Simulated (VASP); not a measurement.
The input files of a VASP run:

### POSCAR
```
MgTe
1
    0.0000000000     3.2306113284     3.2306113284
    3.2306113284     0.0000000000     3.2306113284
    3.2306113284     3.2306113284    -0.0000000000
Mg Te
1 1
Direct
  0.0000000000   0.0000000000   0.0000000000
  0.2500000000   0.2500000000   0.2500000000
```

**KPOINTS**
```
Automatic mesh
0
Gamma
8 8 8
0 0 0
```

**INCAR**
```
GGA = CX
LREAL = .False.   # projection in real space or not
EDIFF = 1E-7   # SCF stop (eV)
LMAXMIX = 4   # l cut-off of mixed one-centre charges
ENCUT = 520   # plane-wave cut-off (eV)
AGGAC = 0.0
ISIF = 2   # forces and stress, cell fixed
SYSTEM = MgTe
LUSE_VDW = .True.
ISMEAR = -5   # tetrahedra, Bloechl
LWAVE = .False.
NEDOS = 601
PREC = Accurate
ALGO = Normal
LORBIT = 11   # lm-projected
LCHARG = .True.
NELM = 100
LASPH = .True.
```

POTCAR, in this order: Mg Te (PBE.64 set). Program: vasp_std.

Write an equivalent input for Quantum ESPRESSO's pw.x.

One equivalent input (not run):
```
&CONTROL
  calculation = 'scf'
  pseudo_dir = './pseudo'
  outdir = './out'
  tprnfor = .true.
  tstress = .true.
/
&SYSTEM
  ibrav = 0
  nat = 2
  ntyp = 2
  ecutwfc = 84
  occupations = 'tetrahedra'
  input_dft = 'vdw-df-cx'
/
&ELECTRONS
  conv_thr = 7.3e-09
  electron_maxstep = 100
/
ATOMIC_SPECIES
  Mg 24.305 Mg.upf
  Te 127.600 Te.upf
CELL_PARAMETERS angstrom
     0.0000000    3.2306113    3.2306113
     3.2306113    0.0000000    3.2306113
     3.2306113    3.2306113   -0.0000000
ATOMIC_POSITIONS crystal
  Mg   0.0000000  0.0000000  0.0000000
  Te   0.2500000  0.2500000  0.2500000
K_POINTS automatic
  8 8 8 0 0 0
```
The two are equivalent in intent, not identical: the potentials are each code's own (VASP's PAW set, PseudoDojo norm-conserving files in pw.x), so ENCUT and ecutwfc are chosen apart and not converted; conv_thr bounds pw.x's estimated SCF error, while EDIFF bounds the energy change between steps.

The compound is MgTe in the zinc blende structure, whereas wurtzite is the usual form. It was relaxed first.
